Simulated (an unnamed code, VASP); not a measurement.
One calculation of BePt, two programs

```
Be Pt
1.0
     0.00000    2.33490    2.33490
     2.33490    0.00000    2.33490
     2.33490    2.33490    0.00000
Be Pt
1 1
Direct
  0.00000 0.00000 0.00000
  0.75000 0.75000 0.75000
```

Alike in both runs: task relaxation of cell and atoms; functional PBE; k mesh 6 × 6 × 6; occupations gaussian, width 0.1 eV; no spin polarisation.

|  | VASP | unnamed code |
| --- | --- | --- |
| version | VASP 6.6.1 | unnamed code |
| potentials or method | VASP PAW PBE potentials, release 64 (Be, Pt) | scalar-relativistic, plane waves, PAW |
| plane-wave cutoff (eV) | 600 | 420 |
| valence electrons in the cell | 12 | 20 |

```tsv
	VASP	unnamed code	unnamed code less VASP
gap on the k mesh at the Fermi level, each at its own relaxed structure (eV)	none	none	-
relaxed volume (Å³/atom)	16.00	15.96	-0.039
relaxed cell length with the largest relative difference (Å)	3.564	3.561	-0.0029
energy change over the relaxation (meV/atom)	-302	-298	+4.2
```

A gap of «none» marks a metal or a gap that the smearing closes. The two sets of potentials don't hold the same shells in valence.

Caveats: the k mesh is coarse (spacing up to 0.39 Å⁻¹), so the values aren't converged; the volume moved by over 15 % (VASP). The runs have no spin-orbit coupling, so splittings on Pt are missing.

Cost of the runs:

|  | VASP | unnamed code |
| --- | --- | --- |
| wall time | not given | 4.6 s |
| run on | 1 core | 1 thread |
| processor | Intel Xeon Platinum 8488C (Sapphire Rapids) | Arm Neoverse V2 |
| launch command | `mpirun -np 1 vasp_std > vasp.out` | `dft run input.yaml --threads 1 --pin off --max-ram 2560MiB --backend cpu --events-out ev --progress --plain --runs-dir out` |

Each run was timed once on a shared host, so it is rough. The unnamed code's time covers its whole relaxation, of 7 steps. The unnamed code was a development build.
